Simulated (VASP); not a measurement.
Computed with SCAN meta-GGA, VASP's PBE PAW potentials (set 64) (plane waves; VASP 6.6.1).

Input for VASP

POSCAR:
```
LiI
1
    0.0000000000     2.9240719876     2.9240719876
    2.9240719876     0.0000000000     2.9240719876
    2.9240719876     2.9240719876     0.0000000000
Li I
1 1
Direct
  0.0000000000   0.0000000000   0.0000000000
  0.5000000000   0.5000000000   0.5000000000
```

KPOINTS:
```
Automatic mesh
0
Gamma
8 8 8
0 0 0
```

INCAR:
```
! general
SYSTEM  = LiI
PREC    = Accurate
ENCUT   = 520
LREAL   = .FALSE.   ! projection in real space or not
LASPH   = .TRUE.   ! aspherical one-centre terms

! electronic loop
EDIFF   = 1E-7   ! SCF stop (eV)
NELM    = 100
ALGO    = Normal
LMAXMIX = 4
LMIXTAU = .TRUE.

! smearing
ISMEAR  = 0   ! Gaussian
SIGMA   = 0.05   ! width (eV)

! functional
METAGGA = SCAN

! ions
ISIF    = 2

! output
LWAVE   = .FALSE.
LCHARG  = .FALSE.
```

POTCAR, in this order: Li_sv I (PBE.64 set). Program: vasp_std.

Unless said otherwise, spin-orbit coupling is left out, though it shifts the bands of the heavy elements here.

Q: Estimate the energy per atom (σ→0), pressure, band gap (on the k-mesh).

A: 
The energy per atom (σ→0) comes out as -20.886 eV/atom and the band gap (on the k-mesh) is 5.11 eV. The pressure is 1.88 GPa.

OSZICAR:
```
...
DAV:  29    -0.417725270652E+02    0.26905E-05   -0.80131E-07   612   0.978E-03    0.289E-03
DAV:  30    -0.417725261342E+02    0.93105E-06   -0.12628E-07   599   0.485E-03    0.167E-03
DAV:  31    -0.417725257543E+02    0.37989E-06   -0.66566E-07   698   0.824E-03    0.531E-04
DAV:  32    -0.417725262252E+02   -0.47093E-06   -0.16707E-07   804   0.379E-03    0.315E-04
DAV:  33    -0.417725265600E+02   -0.33477E-06   -0.16620E-08   434   0.193E-03    0.212E-04
DAV:  34    -0.417725266637E+02   -0.10371E-06   -0.45044E-09   283   0.110E-03    0.265E-04
DAV:  35    -0.417725266418E+02    0.21853E-07   -0.10596E-09   269   0.451E-04
   1 F= -.41772527E+02 E0= -.41772527E+02  d E =-.172291E-18
```

The compound is LiI in the rock salt structure. This cell is one point of a volume scan, at 0.94 of the reference volume.
